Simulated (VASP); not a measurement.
These are PBE GGA, VASP's PBE PAW potentials (set 64) (plane waves; VASP 6.6.1) values and carry that method's errors.

A VASP calculation is set up with these files.

**INCAR**
```
SYSTEM=Na
PREC=Accurate; ENCUT=650; LREAL=.FALSE.
LASPH=.TRUE.
EDIFF=1E-6; NELM=100; ALGO=Normal
ISMEAR=1; SIGMA=0.1
GGA=PE
ISIF=2
LWAVE=.FALSE.; LCHARG=.FALSE.
```

### KPOINTS
```
K-points
0
gamma
11 11 11
```

### POSCAR
```
Na
1
   -2.1726000000     2.1726000000     2.1726000000
    2.1726000000    -2.1726000000     2.1726000000
    2.1726000000     2.1726000000    -2.1726000000
Na
1
Direct
  0.0000000000   0.0000000000   0.0000000000
```

POTCAR, in this order: Na_pv (PBE.64 set). Program: vasp_std.

The resulting files:

**OUTCAR**
```
 ion  position               nearest neighbor table
   1  0.000  0.000  0.000-
  LATTYP: Found a body centered cubic cell.
 ALAT       =     4.3452000000
 Subroutine PRICEL returns:
 Original cell was already a primitive cell.
 Subroutine GETGRP returns: Found 48 space group operations
The static configuration has the point symmetry O_h .
The dynamic configuration has the point symmetry O_h .
 Subroutine INISYM returns: Found 48 space group operations
 Subroutine IBZKPT returns following result:
 Found     56 irreducible k-points:

 Following reciprocal coordinates:
            Coordinates               Weight
  0.000000  0.000000  0.000000      1.000000
  0.090909  0.000000  0.000000     12.000000
  0.181818  0.000000  0.000000     12.000000
  0.272727  0.000000  0.000000     12.000000
  0.363636  0.000000  0.000000     12.000000
  0.454545  0.000000  0.000000     12.000000
  0.090909  0.090909  0.000000     24.000000
  0.181818  0.090909  0.000000     48.000000
  0.272727  0.090909  0.000000     48.000000
  0.363636  0.090909  0.000000     48.000000
  0.454545  0.090909 -0.000000     24.000000
  0.181818  0.181818  0.000000     24.000000
  0.272727  0.181818  0.000000     48.000000
  0.363636  0.181818  0.000000     48.000000
  0.272727  0.272727  0.000000     24.000000
  0.363636  0.272727  0.000000     24.000000
  0.090909  0.090909  0.090909      8.000000
  0.181818  0.090909  0.090909     24.000000
  0.272727  0.090909  0.090909     24.000000
  0.363636  0.090909  0.090909     24.000000
 -0.090909  0.090909  0.090909      6.000000
  0.181818  0.181818  0.090909     24.000000
  0.272727  0.181818  0.090909     48.000000
  0.363636  0.181818  0.090909     24.000000
 -0.181818  0.181818  0.090909     24.000000
...
```

File OSZICAR:
```
       N       E                     dE             d eps       ncg     rms          rms(c)
DAV:   1     0.238140570120E+02    0.23814E+02   -0.42753E+03   784   0.963E+02
DAV:   2    -0.797050398465E+00   -0.24611E+02   -0.24594E+02   826   0.149E+02
DAV:   3    -0.130130632736E+01   -0.50426E+00   -0.50426E+00  1036   0.307E+01
DAV:   4    -0.130474828373E+01   -0.34420E-02   -0.34420E-02   966   0.231E+00
DAV:   5    -0.130479470710E+01   -0.46423E-04   -0.46423E-04  1029   0.241E-01    0.201E-01
DAV:   6    -0.130460608366E+01    0.18862E-03   -0.55830E-04   973   0.383E-01    0.136E-01
DAV:   7    -0.130448255767E+01    0.12353E-03   -0.11797E-03   833   0.471E-01    0.156E-02
DAV:   8    -0.130447351314E+01    0.90445E-05   -0.55031E-05  1015   0.166E-01    0.245E-03
DAV:   9    -0.130447409706E+01   -0.58392E-06   -0.21378E-07   490   0.741E-03
   1 F= -.13044741E+01 E0= -.13043784E+01  d E =-.287214E-03
```

### OUTCAR
```
------------------------ aborting loop because EDIFF is reached ----------------------------------------
  FORCE on cell =-STRESS in cart. coord.  units (eV):
  Direction    XX          YY          ZZ          XY          YZ          ZX
  --------------------------------------------------------------------------------------
  Total       -0.1779586     -0.1779586     -0.1779586      0.0000000     -0.0000000     -0.0000000
  in kB       -6.9507273     -6.9507273     -6.9507273      0.0000000     -0.0000000     -0.0000000
  external PRESSURE =      -6.9507273 kB  Pullay stress =       0.0000000 kB
  volume of cell :       41.02
      direct lattice vectors                 reciprocal lattice vectors
    -2.172600000  2.172600000  2.172600000     0.000000000  0.230139004  0.230139004
     2.172600000 -2.172600000  2.172600000     0.230139004  0.000000000  0.230139004
     2.172600000  2.172600000 -2.172600000     0.230139004  0.230139004  0.000000000
 POSITION                                       TOTAL-FORCE (eV/Angst)
 -----------------------------------------------------------------------------------
      0.00000      0.00000      0.00000         0.000000     -0.000000      0.000000
 -----------------------------------------------------------------------------------
    total drift:                                0.000000      0.000000      0.000000
  FREE ENERGIE OF THE ION-ELECTRON SYSTEM (eV)
  ---------------------------------------------------
  free  energy   TOTEN  =        -1.3044740971 eV

  energy  without entropy=       -1.3041868833  energy(sigma->0) =       -1.30437836
```
(Selected blocks of OUTCAR.)

**OUTCAR**
```
 val. band max:        0.0234866774   @ k =  -0.3636   0.4545   0.0909

 cond. band min:       0.1515234644   @ k =   0.1818   0.1818   0.1818


 Fermi energy:         0.0621233650

 k-point     1 :       0.0000    0.0000    0.0000
  band No.  band energies     occupation
      1     -24.9333      2.00000
      2     -24.9333      2.00000
      3     -24.9333      2.00000
      4      -3.0176      2.00000
      5      11.1442      0.00000
      6      11.1442      0.00000
      7      11.1442      0.00000

 k-point     2 :       0.0909    0.0000    0.0000
  band No.  band energies     occupation
      1     -24.9353      2.00000
      2     -24.9340      2.00000
      3     -24.9333      2.00000
      4      -2.8819      2.00000
      5       9.5141      0.00000
      6      10.3856      0.00000
      7      10.5831      0.00000

 k-point     3 :       0.1818    0.0000    0.0000
  band No.  band energies     occupation
      1     -24.9405      2.00000
      2     -24.9358      2.00000
      3     -24.9333      2.00000
      4      -2.4768      2.00000
      5       7.2822      0.00000
      6       9.4158      0.00000
      7       9.8075      0.00000

 k-point     4 :       0.2727    0.0000    0.0000
  band No.  band energies     occupation
      1     -24.9474      2.00000
      2     -24.9382      2.00000
      3     -24.9333      2.00000
      4      -1.8080      2.00000
      5       5.2166      0.00000
      6       8.6548      0.00000
      7       9.1912      0.00000

 k-point     5 :       0.3636    0.0000    0.0000
  band No.  band energies     occupation
      1     -24.9537      2.00000
      2     -24.9403      2.00000
      3     -24.9332      2.00000
      4      -0.8843      2.00000
      5       3.3595      0.00000
      6       8.1410      0.00000
      7       8.7756      0.00000

 k-point     6 :       0.4545    0.0000    0.0000
  band No.  band energies     occupation
      1     -24.9574      2.00000
...
```

The compound is Na in the bcc structure. The cell was not relaxed at this level. The run is one of a series of settings (ENCUT = 650 against the base run), some of them coarse on purpose.
